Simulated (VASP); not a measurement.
Data:

```
CELL_PARAMETERS angstrom
     -1.58000     1.58000     1.58000
      1.58000    -1.58000     1.58000
      1.58000     1.58000    -1.58000
ATOMIC_POSITIONS crystal
  Mo 0.00000 0.00000 0.00000
```

Computed with PBE GGA, VASP's PBE PAW potentials (set 64) (plane waves; VASP). Settings: 480 eV cut-off, 16×16×16 Γ-centred mesh, first-order Methfessel-Paxton smearing of 0.10 eV, potentials Mo_sv.

Stress in GPa, positive for a compressed cell; the cube axes lie along x, y and z, and the ions stay on their sites.

```csv
strain,σxx,σyy,σzz
none,0.50,0.50,0.50
"εxx = -1.5 %, εyy = -1.5 %, εzz = -1.5 %",13.64,13.64,13.64
εyy = -1.5 %,2.84,8.30,2.84
εyy = -2.0 %,3.72,10.98,3.72
"εxx = -0.5 %, εyy = -0.5 %, εzz = -0.5 %",4.59,4.59,4.59
```

Fit C11 and C12 to these rows, and predict the stress for εzz = +4.0 %.

Least squares on Δσ_i = −C11 ε_i − C12 (ε_j + ε_k) over all components shown gives C11 = 530 GPa and C12 = 167 GPa, and so σxx, σyy, σzz = -6.17, -6.17, -20.71 GPa. The run gave -5.02, -5.02, -15.96 GPa; the difference holds the non-linear terms and numerical noise.

Left out are shears, moved atoms, failed runs and, from the fit, strains over 2.5 %.

The compound is Mo in the bcc structure.
